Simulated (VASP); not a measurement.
Computed with PBEsol GGA, VASP's PBE PAW potentials (set 64) (plane waves; VASP).

The input files of a VASP run:

POSCAR:
```
CsSnBr3
1
    5.7815118209    -0.0000000000     0.0000000000
   -0.0000000000     5.7815118209    -0.0000000000
    0.0000000000    -0.0000000000     5.7815118209
Cs Sn Br
1 1 3
Direct
  0.0000000000   0.0000000000   0.0000000000
  0.5000000000   0.5000000000   0.5000000000
  0.5000000000   0.0000000000   0.5000000000
  0.0000000000   0.5000000000   0.5000000000
  0.5000000000   0.5000000000   0.0000000000
```

**KPOINTS**
```
kpoints
0
gamma
  4 4 4
```

### INCAR
```
LMAXMIX=4
NELM=100   ! most electronic steps
SIGMA=0.05
GGA=PS
PREC=Accurate
ENCUT=400   ! plane-wave cut-off (eV)
ISIF=3   ! ions, shape and volume
EDIFFG=-0.02
LWAVE=.FALSE.
ISMEAR=0
ALGO=Normal
LREAL=.FALSE.
EDIFF=1E-6
LCHARG=.FALSE.
LASPH=.TRUE.   ! aspherical one-centre terms
IBRION=2
NSW=60   ! most ionic steps
SYSTEM=CsSnBr3
```

POTCAR, in this order: Cs_sv Sn_d Br (PBE.64 set). Program: vasp_std.

The resulting files:

**OSZICAR**
```
       N       E                     dE             d eps       ncg     rms          rms(c)
DAV:   1     0.367689787792E+03    0.36769E+03   -0.17122E+04   520   0.136E+03
DAV:   2     0.327234049250E+02   -0.33497E+03   -0.32713E+03   606   0.310E+02
DAV:   3    -0.152063669884E+02   -0.47930E+02   -0.47424E+02   622   0.130E+02
DAV:   4    -0.171224732220E+02   -0.19161E+01   -0.19001E+01   622   0.298E+01
DAV:   5    -0.171653883834E+02   -0.42915E-01   -0.42803E-01   670   0.431E+00    0.549E+00
DAV:   6    -0.167757929522E+02    0.38960E+00   -0.77596E-01   740   0.519E+00    0.308E+00
DAV:   7    -0.167431668888E+02    0.32626E-01   -0.33477E-01   696   0.281E+00    0.929E-01
DAV:   8    -0.167473479777E+02   -0.41811E-02   -0.39303E-02   612   0.153E+00    0.159E-01
DAV:   9    -0.167477777598E+02   -0.42978E-03   -0.42185E-03   722   0.473E-01    0.717E-02
DAV:  10    -0.167479622746E+02   -0.18451E-03   -0.45539E-04   624   0.119E-01    0.418E-02
DAV:  11    -0.167480000467E+02   -0.37772E-04   -0.14810E-04   700   0.840E-02    0.128E-02
DAV:  12    -0.167480027226E+02   -0.26759E-05   -0.15745E-05   678   0.268E-02    0.920E-03
DAV:  13    -0.167480028535E+02   -0.13089E-06   -0.48788E-07   400   0.483E-03
   1 F= -.16748003E+02 E0= -.16748002E+02  d E =-.167480E+02
```

File OUTCAR:
```
------------------------ aborting loop because EDIFF is reached ----------------------------------------
  FORCE on cell =-STRESS in cart. coord.  units (eV):
  Direction    XX          YY          ZZ          XY          YZ          ZX
  --------------------------------------------------------------------------------------
  Total       -0.0259595     -0.0259595     -0.0259595     -0.0000000     -0.0000000      0.0000000
  in kB       -0.2152199     -0.2152199     -0.2152199     -0.0000000     -0.0000000      0.0000000
  external PRESSURE =      -0.2152199 kB  Pullay stress =       0.0000000 kB
  volume of cell :      193.25
      direct lattice vectors                 reciprocal lattice vectors
     5.781511821  0.000000000  0.000000000     0.172965140  0.000000000  0.000000000
     0.000000000  5.781511821  0.000000000     0.000000000  0.172965140  0.000000000
     0.000000000  0.000000000  5.781511821     0.000000000  0.000000000  0.172965140
  FREE ENERGIE OF THE ION-ELECTRON SYSTEM (eV)
  ---------------------------------------------------
  free  energy   TOTEN  =       -16.7480028535 eV

  energy  without entropy=      -16.7480003026  energy(sigma->0) =      -16.74800158

 reached required accuracy - stopping structural energy minimisation
```
(Selected blocks of OUTCAR.)

The structure comes from a computed database's CsSnBr3 entry (Pm-3m); how it stands against other phases isn't given here. It was relaxed first. The start is the result of an earlier pass.
